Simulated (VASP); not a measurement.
VASP runs on Zr (space group P6_3/mmc) share one base input (PBE GGA, plane waves, VASP's PBE PAW potentials (set 64)) and change the settings named in each case.

**INCAR**
```
SYSTEM = Zr
PREC = Accurate; ENCUT = 300; LREAL = .FALSE.
LASPH = .TRUE.
EDIFF = 1E-6; NELM = 100; ALGO = Normal
LMAXMIX = 4
ISMEAR = 0; SIGMA = 0.136
GGA = PE
ISIF = 2
LWAVE = .FALSE.; LCHARG = .FALSE.
```

POSCAR:
```
Zr
3.2091050
  1.0000000000   0.0000000000   0.0000000000
 -0.5000001558   0.8660252625   0.0000000000
  0.0000000000   0.0000000000   1.5967436404
Zr
2
Cart
 -0.0000006039   0.5773504637   0.3991859101
  0.5000004481   0.2886747988   1.1975577303
```

KPOINTS:
```
K-points
0
G
  16 16 9
```

POTCAR, in this order: Zr_sv (PBE.64 set). Program: vasp_std.

```tsv
change	E(σ→0) (eV/atom)	pressure (GPa)	−TS (eV)
base run	-8.5066	1.66	-0.0176
GGA = PS	-9.0708	-2.15	-0.0180
GGA_COMPAT = .FALSE., LNONCOLLINEAR = .TRUE., LSORBIT = .TRUE., MAGMOM = 0.0 0.0 0.0 0.0 0.0 0.0, program vasp_ncl	-8.5773	[?]	-0.0176
KPOINTS 1×1×1 Γ-centred mesh	-7.0639	44.29	-0.3057
```

Q: What belongs in the gaps?

A: 
- GGA_COMPAT = .FALSE., LNONCOLLINEAR = .TRUE., LSORBIT = .TRUE., MAGMOM = 0.0 0.0 0.0 0.0 0.0 0.0, program vasp_ncl, pressure (GPa): 1.63

Energies of different potentials or functionals have different zeros.  At 300 eV the pressure can carry a Pulay error.

Left out are runs that ran out of time, are held back, or changed the cell or the kind of run, fixed moments of cells without a moment, rows past the twelfth, gaps on odd meshes, pressures of charged cells and columns that move by less than the noise.

The structure comes from a computed database's Zr entry (P6_3/mmc); how it stands against other phases isn't given here. The cell was not relaxed at this level, its lattice was scaled by up to 2.5 %.
